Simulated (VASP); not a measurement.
BP (zinc blende):

```
BP
1.0
    0.00000     2.27000     2.27000
    2.27000     0.00000     2.27000
    2.27000     2.27000     0.00000
B P
1 1
Cartesian
  0.00000   0.00000   0.00000
  1.13500   1.13500   1.13500
```

The lowest empty band near the point 0.84 of the way from Γ to X, direction across the valley's axis, from mBJ (TB09) with spin-orbit coupling in VASP (PAW); its two spin partners are averaged. The lowest empty level over the points computed lies at 0.81 of the way and gives a gap of 2.07 eV, so the line runs close to the band's minimum, not exactly through it; the next band on that side lies 0.94 eV away at the edge.

Settings: 520 eV cut-off, 11×11×11 Γ-centred mesh, Gaussian smearing of 0.050 eV, potentials B P.

```tsv
distance from the line's starting point in k (1/Å)	distance in energy (meV)
0.018	5.1
0.025	9.9
0.035	19.5
0.050	39.7
0.070	77.4
```

Fit E(1 + αE) = ħ²k²/2m* (ħ²/2m0 = 3.810 eV Å²) and predict the row at 0.095 1/Å.

The rows don't resolve α, so a parabola serves: the electron mass is m* = 0.241 m0, and so 142.8 meV. The run gave 141.5 meV, -1.3 meV from the fit.

Left out are points under 3 meV from the edge, since the levels carry 0.1 meV, and points farther than half the way to the next band.

The compound is BP in the zinc blende structure. The cell was not relaxed at this level.
